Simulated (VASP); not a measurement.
# SO₂F₂: constrained molecular dynamics

SO₂F₂, molecule in box, 5 atoms in the cell. PBE, constrained or biased molecular dynamics; PAW potentials O, S, F (PBE set).

Held coordinates: R 3 4.

## Input

INCAR:
```
ALGO = Normal
EDIFF = 1E-5
ENCUT = 400
IBRION = 0
ISIF = 2
ISMEAR = 0
ISYM = 0
LBLUEOUT = T
LCHARG = F
LREAL = F
LWAVE = F
MDALGO = 2
NELMIN = 4
NSW = 40
POTIM = 1.0
PREC = Normal
RANDOM_SEED = 532978 0 0
SIGMA = 0.02
SMASS = 0
TEBEG = 400
```

KPOINTS:
```
k-points
0
Gamma
  1 1 1
```

ICONST:
```
R 3 4 0
R 3 2 7
A 4 3 2 7
M 3 4 2 7
P 3 4 3 2 7
W 3 4 1.85 9 14 7
cX 3 7
X 4 7
```

POSCAR:
```
SO2F2
1.0
    8.5000000000      0.0000000000      0.0000000000
    0.0000000000      8.5000000000      0.0000000000
    0.0000000000      0.0000000000      8.5000000000
O S F
2 1 2
Direct
    0.4549941200      0.4518941200      0.6328882300
    0.6335588200      0.3682353000      0.4163705800
    0.5090058800      0.4582705900      0.4769117700
    0.3664411800      0.4381882400      0.3671117700
    0.5393235300      0.6317647000      0.4348764700
```

Commands:
```
cat potpaw_PBE.64/O/POTCAR potpaw_PBE.64/S/POTCAR potpaw_PBE.64/F/POTCAR > POTCAR
mpirun -np 1 vasp_gam > vasp.out
```

## Result

- Mean force dA/dxi (eV per unit): -1.21

The thermostat is set to 400 K; after its first fifth the run averages 469 K.

The constraints are off by 4.6e-06 at most, with SHAKETOL = 1e-05.

ICONST:
```
R 3 4 0
R 3 2 7
A 4 3 2 7
M 3 4 2 7
P 3 4 3 2 7
W 3 4 1.85 9 14 7
cX 3 7
X 4 7
```

REPORT:
```
MDALGO =   2
               SCALING =       0
                 CNEXP =     9.000   14.000
           EQUI_REGIME =      0
          SHAKEMAXITER =      1000
              SHAKETOL =   0.100000E-04
          SHAKETOLSOFT =   0.100000E-04
              SHAKESCA =    2.00000000
           RANDOM_SEED =            532978                0                0

   original number of atomic DOF:         12
   number of independent constraints:      1
   number of active DOF:                  11

========================================
         MD step No.       1
========================================

  Atomic velocities initialized by STEP_tb

  >Monit_coord
   mc> R          1.40405
   mc> A          1.88703
   mc> M          0.86544
   mc> P          1.09615
   mc> W          0.87574
   mc> cX         4.32655
   mc> X          0.36644

  SHAKE converged in   12 steps

  >Const_coord
   cc> R    1.53904   1.53904  0.416022E-05

  >Blue_moon
        lambda        |z|^(-1/2)    GkT           |z|^(-1/2)*(lambda+GkT)
   b_m> -0.105296E+02  0.345397E+01 -0.327011E-13 -0.363689E+02

  >Energies
                    E_tot             E_pot             E_kin               EPS                ES
[... 57 lines left out ...]
   mc> M          0.90201
   mc> P          1.06495
   mc> W          0.87574
   mc> cX         4.34032
   mc> X          0.35524

  SHAKE converged in    9 steps

  >Const_coord
   cc> R    1.53904   1.53905  0.453314E-05

  >Blue_moon
        lambda        |z|^(-1/2)    GkT           |z|^(-1/2)*(lambda+GkT)
   b_m> -0.142935E+01  0.345397E+01  0.532398E-15 -0.493694E+01

  >Energies
                    E_tot             E_pot             E_kin               EPS                ES
   e_b>   -0.25028437E+02   -0.25104657E+02    0.39004277E+00    0.16147945E-01   -0.32831197E+00

  >Temperature
               T_sim     T_inst
   tmprt>    400.000    822.951

  >Thermostat:
           s(n+1) sdot(n+1)      s(n)   sdot(n)        Qs
   s_b>  -0.82912   0.04249  -0.86588   0.03104   0.00448

           RANDOM_SEED =            532978               30                0
```

Limits: the run is only 0.04 ps long, so its averages are rough.

VASP 6.6.1 took 76 s on 1 core (Intel Xeon Platinum 8488C (Sapphire Rapids)), a shared host.
